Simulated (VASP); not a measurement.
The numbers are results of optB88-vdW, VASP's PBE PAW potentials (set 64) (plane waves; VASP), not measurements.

VASP input:

KPOINTS:
```
Automatic mesh
0
Gamma
7 7 7
0 0 0
```

INCAR:
```
SYSTEM = Ag2O
PREC = Accurate; ENCUT = 520; LREAL = .FALSE.
LASPH = .TRUE.
EDIFF = 1E-7; NELM = 100; ALGO = Normal
LMAXMIX = 4
ISMEAR = 1; SIGMA = 0.1
GGA = BO; LUSE_VDW = .TRUE.; AGGAC = 0.0
PARAM1 = 0.1833333333; PARAM2 = 0.22
ISIF = 2
LWAVE = .FALSE.; LCHARG = .FALSE.
```

### POSCAR
```
Ag2O
1
    4.8275936433     0.0000000000     0.0000000000
    0.0000000000     4.8275936433     0.0000000000
    0.0000000000     0.0000000000     4.8275936433
Ag O
4 2
Direct
  0.7500000000   0.2500000000   0.7500000000
  0.2500000000   0.7500000000   0.7500000000
  0.7500000000   0.7500000000   0.2500000000
  0.2500000000   0.2500000000   0.2500000000
  0.0000000000   0.0000000000   0.0000000000
  0.5000000000   0.5000000000   0.5000000000
```

POTCAR, in this order: Ag O (PBE.64 set). Program: vasp_std.

### Question
Estimate the energy per atom (σ→0), pressure, band gap (on the k-mesh).

### Answer

```yaml
energy per atom (σ→0): -96.9 kJ/mol of atoms
band gap (on the k-mesh): none (metal, semimetal or under 0.01 eV)
pressure: -2.10 GPa
```

**OSZICAR**
```
...
DAV:  10    -0.602458421999E+01   -0.63879E-03   -0.25287E-02  1355   0.988E-01    0.280E-01
DAV:  11    -0.602444969645E+01    0.13452E-03   -0.10306E-03  1593   0.188E-01    0.145E-01
DAV:  12    -0.602445826343E+01   -0.85670E-05   -0.20307E-04  1349   0.102E-01    0.194E-02
DAV:  13    -0.602445447901E+01    0.37844E-05   -0.27390E-05  1981   0.439E-02    0.125E-02
DAV:  14    -0.602445443136E+01    0.47647E-07   -0.32663E-06  1352   0.126E-02    0.613E-03
DAV:  15    -0.602445422851E+01    0.20285E-06   -0.19559E-06  1362   0.800E-03    0.132E-03
DAV:  16    -0.602445416572E+01    0.62785E-07   -0.11711E-07   790   0.311E-03
   1 F= -.60244542E+01 E0= -.60245864E+01  d E =0.396715E-03
```

The compound is Ag2O in the cuprite structure. This cell is one point of a volume scan, at 1.03 of the reference volume.
